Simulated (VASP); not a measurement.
These are PBE GGA, VASP's PBE PAW potentials (set 64) (plane waves; VASP 6.6.1) values and carry that method's errors.

The input files of a VASP run:

File KPOINTS:
```
Automatic mesh
0
Gamma
8 8 5
0 0 0
```

File POSCAR:
```
PtTe2
1
    2.0426830156    -3.5380303740     0.0000000000
    2.0426830156     3.5380303740     0.0000000000
    0.0000000000    -0.0000000000     5.3828279516
Te Pt
2 1
Direct
  0.3333330000   0.6666670000   0.2536133160
  0.6666670000   0.3333330000   0.7463866840
  0.0000000000   1.0000000000   0.0000000000
```

**INCAR**
```
ALGO=Normal
EDIFF=1E-6
EDIFFG=-0.02
ENCUT=400
GGA=PE
IBRION=2
ISIF=3
ISMEAR=1
LASPH=.True.
LCHARG=.False.
LMAXMIX=6
LREAL=.False.
LWAVE=.False.
NELM=100
NSW=60
PREC=Accurate
SIGMA=0.1
SYSTEM=PtTe2
```

POTCAR, in this order: Te Pt (PBE.64 set). Program: vasp_std.

Unless said otherwise, spin-orbit coupling is left out, though it shifts the bands of the heavy elements here.

Question: Estimate the energy per atom (σ→0), volume per atom, band gap (on the k-mesh).

Answer: 
```
Quantity                                                    Result
------------------------  ----------------------------------------
energy per atom (σ→0)                               -4.523 eV/atom
band gap (on the k-mesh)  none (metal, semimetal or under 0.01 eV)
volume per atom                                     25.92 Å^3/atom
```

File OSZICAR:
```
...
   1 F= -.13569034E+02 E0= -.13569146E+02  d E =-.135690E+02
       N       E                     dE             d eps       ncg     rms          rms(c)
DAV:   1    -0.135691889300E+02   -0.15467E-03   -0.55284E-03  1214   0.494E-01    0.705E-02
DAV:   2    -0.135691647604E+02    0.24170E-04   -0.50267E-04  1403   0.203E-01    0.392E-02
DAV:   3    -0.135691496173E+02    0.15143E-04   -0.59268E-05  1312   0.760E-02    0.246E-02
DAV:   4    -0.135691486130E+02    0.10043E-05   -0.59035E-06  1305   0.146E-02    0.118E-02
DAV:   5    -0.135691490536E+02   -0.44059E-06   -0.26396E-06   733   0.126E-02
   2 F= -.13569149E+02 E0= -.13569279E+02  d E =-.114900E-03
```

The compound is PtTe2 in the 1T layered structure. This run relaxes it. Symmetry was kept, so distortions that lower it aren't found. The start is the result of an earlier pass.
